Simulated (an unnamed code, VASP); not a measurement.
## NiO in two plane-wave programs

Wanted: the spread between two codes on one cell, functional and k mesh.

Method: plane waves, with VASP 6.6.1 beside it; band structure at PBEsol, band structure at PBE and band structure at r2SCAN, in the unnamed code.

## Step 1: Starting point

It takes space group Fm-3m (No. 225, cubic). Conventional cell: a = 4.172 Å, b = 4.172 Å, c = 4.172 Å, α = 90.00°, β = 90.00°, γ = 90.00°. Nearest to Ni lie 6 O at 2.09 Å. Nearest to O lie 6 Ni at 2.09 Å. Farther neighbours and most contacts between anions are not listed.

## Step 2: unnamed code: band structure, PBEsol

The unnamed code runs on its default PAW (the set named soft_2) files.

A single point gives forces, pressure and levels at one fixed geometry, so differences don't come from the geometry; what else differs is listed under the comparison.

The input, input.yaml:

```yaml
crystal:
  lattice:
    - [0.0, 2.0859016414, 2.0859016414]
    - [2.0859016414, 0.0, 2.0859016414]
    - [2.0859016414, 2.0859016414, 0.0]
  atoms:
    - { symbol: Ni, position: [0.0, 0.0, 0.0], spin: 1.0 }
    - { symbol: O, position: [0.5, 0.5, 0.5] }
hamiltonian:
  xc: pbesol
  pseudopotentials: { kind: paw }
magnetization:
  spin_polarized: true
kpoints:
  mp_grid: { grid: [6, 6, 6] }
  band_path:
    path:
      - [0.0, 0.0, 0.0]
      - [0.16667, 0.0, 0.16667]
      - [0.33333, 0.0, 0.33333]
      - [0.5, 0.0, 0.5]
      - [0.5, 0.08333, 0.58333]
      - [0.5, 0.18333, 0.68333]
      - [0.5, 0.25, 0.75]
      - [0.45, 0.3, 0.75]
      - [0.40833, 0.34167, 0.75]
      - [0.35, 0.35, 0.7]
      - [0.225, 0.225, 0.45]
      - [0.075, 0.075, 0.15]
      - [0.03333, 0.03333, 0.03333]
      - [0.23333, 0.23333, 0.23333]
      - [0.4, 0.4, 0.4]
      - [0.51667, 0.46667, 0.51667]
      - [0.55833, 0.38333, 0.55833]
      - [0.60833, 0.28333, 0.60833]
      - [0.60833, 0.25, 0.64167]
      - [0.55833, 0.25, 0.69167]
      - [0.51667, 0.25, 0.73333]
      - [0.5, 0.3, 0.7]
      - [0.5, 0.38333, 0.61667]
      - [0.5, 0.48333, 0.51667]
      - [0.475, 0.475, 0.55]
      - [0.425, 0.425, 0.65]
      - [0.38333, 0.38333, 0.73333]
      - [0.59167, 0.18333, 0.59167]
      - [0.55, 0.1, 0.55]
      - [0.5, 0.0, 0.5]
    npoints: 1
scf:
  occupations: { method: gaussian, width: 0.02 }
  n_extra_bands: 9
output:
  forces: true
  stress: true
  eigenvalues: true
  write_density: true
  write_potential: true
  elf: true
  volumetric_format: npy
```

Run with:

```bash
> dft run input.yaml --threads 2 --pin off --max-ram 4608MiB --backend cpu --events-out ev --progress --plain --runs-dir out
```

Numbers of over 12 decimals in the logs are rounded to 6 here.

What it wrote:

```text
scf.n_extra_bands = 9 over 12 filled bands (N_el = 24.0): the run solves 21 bands
Engine: dft, aarch64-unknown-linux-gnu
Pseudopotentials: kind: paw
Pseudopotential: Ni, paw, valence charge 18, recommended cutoff 420 eV (normal), Ni.paw
Pseudopotential: O, paw, valence charge 6, recommended cutoff 420 eV (normal), O.paw
Functional definition: PBEsol
  exchange = pbesol_x
  correlation = pbesol_c
Crystal: 2 atoms, lattice volume = 18.151 Å³
Basis set: ecut = 420 eV, 339 PW (Γ), exchange–correlation on 40×40×40 points (8 copies of the dense FFT grid, shifted against one another)
Bands: 21, of which v1, the nominal top of the filled ones, is band 12 counted from 1 (11 counted from 0)
Symmetry: 48 space group operations
Space group: Fm-3m (ITA 225), of the structure as read, at distance tolerance 2.6e-5 Å
Magnetic group: BNS 225.116 (UNI 1618), of the structure as read, at distance tolerance 2.6e-5 Å
k-points: 16 of 216
Non-local potential: Ni, projectors of the file, l = 0: 3, l = 1: 2, l = 2: 3, l = 3: 1
Non-local potential: O, projectors of the file, l = 0: 2, l = 1: 2, l = 2: 1
PAW form: soft (Blöchl's): semilocal exchange-correlation on the pseudo side does not see the compensation charge
PAW frozen core: Ni, regenerated for the run's functional, and the local potential with it (the file was generated under x = pbe(κ = 0.804, μ = 0.219515), c = pbe(β = 0.066725))
PAW frozen core: O, regenerated for the run's functional, and the local potential with it (the file was generated under x = pbe(κ = 0.804, μ = 0.219515), c = pbe(β = 0.066725))
PAW one-centre angular grid: Ni, 590 points (default); XC on 64 Gauss nodes
PAW one-centre angular grid: O, 110 points (default); XC on 64 Gauss nodes
Initial density: superposition of atomic densities (chi_scale 0.1, normalization cell, long waves kept (reshape's long-wave potential 0.00 eV rms))
Starting moments: Σ|m| = 1 μB on 1 of 2 sites
Initial wavefunctions: pseudopotential atomic-orbital guess
Functional: x = pbesol(κ = 0.804, μ = 0.123457), c = pbesol(β = 0.046)
SCF iter   1: F=—  HF=-6363.371831 eV  |F-HF|=—  |Δ(HF+E_count)|=         —  Δρ=2.28e-1 (↑7.19e-2 ↓2.28e-1)  dr2=8.93e0  dr2_m=1.96e0  M=0.000 μB ∫|m|=0.050 μB  β_m=0.30  ethr=3.10e-3  ⟨swp⟩=5.2  Hψ=2803  notcnv=0
Mixer restart at iter 1: flushing history
preconditioner: auto → none  [insulator: Δε(μ)=0.118 eV  Ē_g=21.585 eV  σ=0.020 eV  W_gap=1.00  n_scr=8 (ndim 8)  ℏωp=34.9 eV  f_vac=0.000  D(μ)=0.00/eV (n_scr^D=0)  ε∞_Penn≈3.6]
SCF iter   2: F=—  HF=-6364.372240 eV  |F-HF|=—  |Δ(HF+E_count)|=    1.00e0  Δρ=7.49e-2 (↑7.49e-2 ↓6.20e-2)  dr2=1.59e0  dr2_m=7.25e-2  M=0.556 μB ∫|m|=0.556 μB  β_m=0.27  ethr=3.10e-3  ⟨swp⟩=3.2  Hψ=1679  notcnv=0  defer=98
SCF iter   3: F=—  HF=-6363.768567 eV  |F-HF|=—  |Δ(HF+E_count)|=   6.04e-1  Δρ=7.88e-2 (↑5.50e-2 ↓7.88e-2)  dr2=2.05e-1  dr2_m=6.45e-1  M=0.111 μB ∫|m|=0.124 μB  β_m=0.49  ethr=3.10e-3  ⟨swp⟩=2.8  Hψ=1397  notcnv=0  defer=98
SCF iter   4: F=—  HF=-6364.148083 eV  |F-HF|=—  |Δ(HF+E_count)|=   3.80e-1  Δρ=7.03e-2 (↑2.20e-2 ↓7.03e-2)  dr2=8.52e-1  dr2_m=1.96e-1  M=0.000 μB ∫|m|=0.021 μB  β_m=0.63  ethr=8.54e-4  ⟨swp⟩=2.5  Hψ=1198  notcnv=0  defer=98
SCF iter   5: F=—  HF=-6364.251390 eV  |F-HF|=—  |Δ(HF+E_count)|=   1.03e-1  Δρ=1.77e-2 (↑4.25e-3 ↓1.77e-2)  dr2=3.42e-2  dr2_m=1.71e-2  M=0.000 μB ∫|m|=0.008 μB  β_m=0.59  ethr=8.54e-4  ⟨swp⟩=2.8  Hψ=1069  notcnv=0  defer=98
SCF iter   6: F=—  HF=-6364.257285 eV  |F-HF|=—  |Δ(HF+E_count)|=   5.90e-3  Δρ=5.78e-3 (↑4.12e-3 ↓5.78e-3)  dr2=1.09e-3  dr2_m=3.94e-3  M=0.000 μB ∫|m|=0.004 μB  β_m=0.68  ethr=1.43e-4  ⟨swp⟩=2.0  Hψ=1112  notcnv=0  defer=98
SCF iter   7: F=—  HF=-6364.258598 eV  |F-HF|=—  |Δ(HF+E_count)|=   1.31e-3  Δρ=3.07e-3 (↑1.98e-3 ↓3.07e-3)  dr2=1.65e-4  dr2_m=1.05e-3  M=0.000 μB ∫|m|=0.002 μB  β_m=0.70  ethr=4.55e-6  ⟨swp⟩=2.1  Hψ=910  notcnv=0  defer=98
SCF iter   8: F=—  HF=-6364.258579 eV  |F-HF|=—  |Δ(HF+E_count)|=   1.87e-5  Δρ=8.26e-4 (↑8.26e-4 ↓7.92e-4)  dr2=4.23e-6  dr2_m=1.08e-4  M=0.000 μB ∫|m|=0.001 μB  β_m=0.85  ethr=6.86e-7  ⟨swp⟩=2.2  Hψ=901  notcnv=0  defer=98
SCF iter   9: F=—  HF=-6364.258575 eV  |F-HF|=—  |Δ(HF+E_count)|=   4.97e-6  Δρ=3.69e-4 (↑3.69e-4 ↓3.11e-4)  dr2=8.75e-7  dr2_m=1.91e-5  M=0.000 μB ∫|m|=0.000 μB  β_m=0.93  ethr=1.76e-8  ⟨swp⟩=2.2  Hψ=921  notcnv=0  defer=98
[...]
SCF 1 converged in 13 iterations: F = -6364.258584 eV  dr2 = 1.87e-12
  greatest PAW one-centre occupation: 1.002 electrons in one spin orbital (limit 2), on the Ni atom at site 0 (counted from 0), in its partial waves of l = 1
Initial density: read from a saved state, or passed on in memory by an earlier SCF of this step, an earlier step, the calling program or the single point that the run made first
Starting moments: Σ|m| = 1 μB on 1 of 2 sites; this step starts from the density that it was given
Initial wavefunctions: those read from a saved state, or passed on in memory by an earlier step or the calling program
iter 1 solved again at ethr=1.00e-12 eV; its pass at ethr=4.17e-6 eV (dr2=1.87e-12 eV) is discarded
SCF iter   1: F=—  HF=-6364.258584 eV  |F-HF|=—  |Δ(HF+E_count)|=         —  Δρ=6.69e-8 (↑5.51e-8 ↓6.69e-8)  dr2=1.87e-12  dr2_m=6.06e-14  M=0.000 μB ∫|m|=0.000 μB  ethr=1.00e-12  ⟨swp⟩=1.0  Hψ=3656  notcnv=0
preconditioner: auto → none  [insulator: Δε(μ)=0.144 eV  Ē_g=21.412 eV  σ=0.020 eV  W_gap=1.00  n_scr=8 (ndim 8)  ℏωp=34.9 eV  f_vac=0.000  D(μ)=0.00/eV (n_scr^D=0)  ε∞_Penn≈3.7]
SCF iter   2: F=—  HF=-6364.812119 eV  |F-HF|=—  |Δ(HF+E_count)|=   5.54e-1  Δρ=1.34e-1 (↑5.25e-2 ↓1.34e-1)  dr2=4.10e0  dr2_m=5.34e-1  M=1.239 μB ∫|m|=1.241 μB  ethr=4.17e-6  ⟨swp⟩=1.6  Hψ=4302  notcnv=0
SCF iter   3: F=—  HF=-6364.280970 eV  |F-HF|=—  |Δ(HF+E_count)|=   5.31e-1  Δρ=9.72e-3 (↑4.85e-3 ↓9.72e-3)  dr2=2.58e-2  dr2_m=2.19e-3  M=1.704 μB ∫|m|=1.709 μB  ethr=4.53e-6  ⟨swp⟩=1.5  Hψ=2528  notcnv=0
SCF iter   4: F=—  HF=-6364.272176 eV  |F-HF|=—  |Δ(HF+E_count)|=   8.79e-3  Δρ=1.94e-4 (↑1.43e-4 ↓1.94e-4)  dr2=7.90e-6  dr2_m=1.58e-6  M=1.704 μB ∫|m|=1.712 μB  ethr=4.17e-6  ⟨swp⟩=1.0  Hψ=2076  notcnv=0
SCF iter   5: F=-6364.272175 eV  HF=-6364.272175 eV  |F-HF|=2.02e-8  |Δ(HF+E_count)|=   9.71e-7  Δρ=1.09e-5 (↑1.09e-5 ↓3.48e-6)  dr2=1.21e-8  dr2_m=3.98e-9  M=1.704 μB ∫|m|=1.713 μB  ethr=4.17e-10  ⟨swp⟩=2.1  Hψ=1839  notcnv=0
this SCF's setup event announced max_iter 8: a cap that the engine derives, which gives way to 187 iterations because this look along open shells stands lower than the state that it set out from. From here on the SCF can send more iterations than it announced.
SCF iter   6: F=-6364.272175 eV  HF=-6364.272175 eV  |F-HF|=2.06e-8  |Δ(HF+E_count)|=  6.28e-11  Δρ=1.10e-5 (↑1.10e-5 ↓3.51e-6)  dr2=1.23e-8  dr2_m=4.02e-9  M=1.704 μB ∫|m|=1.713 μB  ethr=5.06e-11  ⟨swp⟩=1.4  Hψ=2209  notcnv=0
SCF 2 converged in 6 iterations: F = -6364.272175 eV  dr2 = 1.23e-8
iter 1 solved again at ethr=5.15e-11 eV; its pass at ethr=3.10e-3 eV (dr2=1.24e-8 eV) is discarded
SCF iter   1: F=—  HF=-6364.272175 eV  |F-HF|=—  |Δ(HF+E_count)|=         —  Δρ=1.10e-5 (↑1.10e-5 ↓3.51e-6)  dr2=1.23e-8  dr2_m=4.02e-9  M=1.704 μB ∫|m|=1.713 μB  β_m=0.30  ethr=5.15e-11  ⟨swp⟩=2.1  Hψ=3062  notcnv=0
preconditioner: auto → none  [insulator: Δε(μ)=0.234 eV  Ē_g=21.536 eV  σ=0.020 eV  W_gap=0.75  n_scr=8 (ndim 8)  ℏωp=34.9 eV  f_vac=0.000  D(μ)=1.28/eV (n_scr^D=14)  ε∞_Penn≈3.6]
SCF iter   2: F=-6364.272175 eV  HF=-6364.272175 eV  |F-HF|=5.66e-9  |Δ(HF+E_count)|=   2.99e-9  Δρ=8.97e-6 (↑2.85e-6 ↓8.97e-6)  dr2=9.91e-9  dr2_m=4.66e-9  M=1.704 μB ∫|m|=1.713 μB  ethr=5.13e-11  ⟨swp⟩=7.3  Hψ=3308  notcnv=0
SCF 3 converged in 2 iterations: F = -6364.272175 eV  dr2 = 9.91e-9
NSCF: frozen V_eff on 30 k-points
SCF converged after 2 iterations
Magnetization: 1.7037 μB (12.8519 up, 11.1481 down)
Absolute magnetization: 1.7121 μB (∫|ρ↑−ρ↓|, with the PAW one-centre terms)
Spin contamination: 0.0055 ħ² per cell (⟨S²⟩ above its minimum at these occupations)
Per-site moments (μB) at R_I (Å): [(1.363158, 0.860434), (0.288332, 0.860434)]
Free energy (F): -6364.272175 eV
Harris-Foulkes:  -6364.272175 eV  (|F-HF|=5.66e-9)
Internal energy: -6364.271920 eV  (E = F + TS)
E sigma→0 (E₀):  -6364.272047 eV
Entropy (-TS):   -0.000256 eV (-0.128 meV/atom)
Fermi energy:    14.433941 eV
--- Per-component energies (eV) ---
  E_band       = -326.774107
  E_kinetic    = 451.544480
  E_local      = -3990.913632  (includes V_loc(G=0)·N_el)
  E_nonlocal   = 693.761737
  E_hartree    = 1641.779100
  E_xc         = -154.570334
  E_vxc        = -199.229111  (∫ρ·V_xc dr)
  E_paw        = -1751.310021  (= ΣΔE_a)
  E_vpaw       = -565.504555  (= ΣTr[D̂ρ^β])
  E_aug_tail   = 0.003084  (compensation charges beyond the density's cutoff)
  E_ewald      = -3254.798910
  E_core_change = 0.232577  (= ΣΔE_core)
  E_smearing   = -0.000256  (= −TS)
  E_closure    = 0.000000  (closes the sum)
  Σ components = -6364.272175   (vs F -6364.272175, Δ=0.00e0)
--- Forces (eV/Å), atoms counted from 1 ---
  atom   1  Ni    -0.00000000     0.00000000    -0.00000000
  atom   2  O      0.00000000     0.00000000     0.00000000
  max |Σ_I F_I| component: 8.35e-30 eV/Å
--- Stress (GPa, compression-positive) ---
       -4.912947       0.000000       0.000000
        0.000000      -4.912947      -0.000000
       -0.000000      -0.000000      -4.912947
  P = ⅓ Tr σ = -4.9129 GPa (-49.129 kbar)
--- Band table (eV; the first three rows and the last of 32) ---
  k-point 0 ↑: bands = [... 8 lower, 11.3380, 11.3380, 11.7468, 11.7468, 11.7468, 15.7447, 31.8692, 33.0383, ... 5 higher]
  k-point 1 ↑: bands = [... 8 lower, 11.8790, 11.8790, 12.2059, 12.9270, 12.9270, 17.3282, 28.1893, 31.8520, ... 5 higher]
  k-point 2 ↑: bands = [... 8 lower, 12.2711, 12.2711, 12.6774, 14.1997, 14.1997, 19.3084, 25.0101, 29.2994, ... 5 higher]
  k-point 15 ↓: bands = [... 8 lower, 12.8438, 13.6555, 13.7621, 14.4436, 15.0584, 22.3823, 25.0540, 25.6102, ... 5 higher]
```

Run time: 4 s. Hardware: 2 threads of Arm Neoverse V1, shared host; peak memory 0.29 GiB.

(Continued in part 2 of 3.)

[Lines on the potential files, build, host, timing and source positions are cut from VASP's logs without a mark.]

[Logs are printed without paths, hosts, clocks, repeated set-up lines and the standing remarks that a program may print on its own settings, such as how far it seeks lower states.]

[Hosts, paths, dates, database ids (printed as entryN), source tags and the programs' standing remarks are cut or masked in the printed files.]
